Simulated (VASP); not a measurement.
Input of a VASP 6.6.1 run:

INCAR

```
  PREC = Accurate
  ENCUT = 520
  EDIFF = 1E-7
  ISMEAR = 0
  SIGMA = 0.1
  LREAL = F
  LASPH = T
  NELM = 100
  ALGO = Fast
  ISIF = 2
  LWAVE = F
  LCHARG = T
  GGA = PE
  LELF = T
  LVHAR = T
  NBANDS = 62
```

File KPOINTS:

```
Automatic mesh
0
Gamma
  4 4 2
```

Contents of POSCAR:

```
Sr2ScBTe2Rh3O2
1.0
   -4.1071290000     -0.0233390000     -0.0070600000
    0.0233390000      4.0968490000      0.0033310000
   -0.0213740000     -0.0100850000    -12.5027720000
Sr O Te Sc Rh B
2 2 2 1 3 1
Direct
    0.9349642810      0.5981769102      0.8440599956
    0.4704025440      0.1066108516      0.4373659760
    0.3978026723      0.6354506598      0.0138902956
    0.9145906553      0.1212669176      0.0043251153
    0.9613723444      0.6140935845      0.5561941989
    0.4386473542      0.1008652628      0.7088904870
    0.5432409802      0.0667381478      0.0672694842
    0.5301493974      0.5905178368      0.2521816890
    0.0375268261      0.6025597420      0.1002912944
    0.0237872853      0.1099824202      0.2558449769
    0.0317447472      0.6095713788      0.2890434509
```

Potentials or basis: VASP PAW PBE potentials, release 64 (Sr_sv, O, Te, Sc_sv, Rh_pv, B).

Launch:

```bash
$ cat potpaw_PBE.64/Sr_sv/POTCAR potpaw_PBE.64/O/POTCAR potpaw_PBE.64/Te/POTCAR potpaw_PBE.64/Sc_sv/POTCAR potpaw_PBE.64/Rh_pv/POTCAR potpaw_PBE.64/B/POTCAR > POTCAR
$ mpirun -np 1 vasp_std > vasp.out
```

Task: Estimate the pressure.

Result: 5.1 GPa.

Task: Predict the largest force.

Result: 5.857 eV/Å.

Task: Predict the band gap on the k mesh.

Result: None (metal or under the smearing width).

Stress tensor (GPa, compression positive):
```
10.47 -1.79 -4.68
-1.79  0.20  0.39
-4.68  0.39  4.54
```

Caveat: the k mesh is coarse (spacing up to 0.38 Å⁻¹), so the values aren't converged; an odd number of electrons without spin polarisation forces a metal; a magnetic or distorted state may lie lower. The run has no spin-orbit coupling, so splittings on Te are missing.

Cost: the PBE single point behind this (11 atoms in its input) needed 15 min of wall time on one MPI rank of AMD EPYC 9R45 (Zen 5). The host was shared with other jobs, which can slow a run.
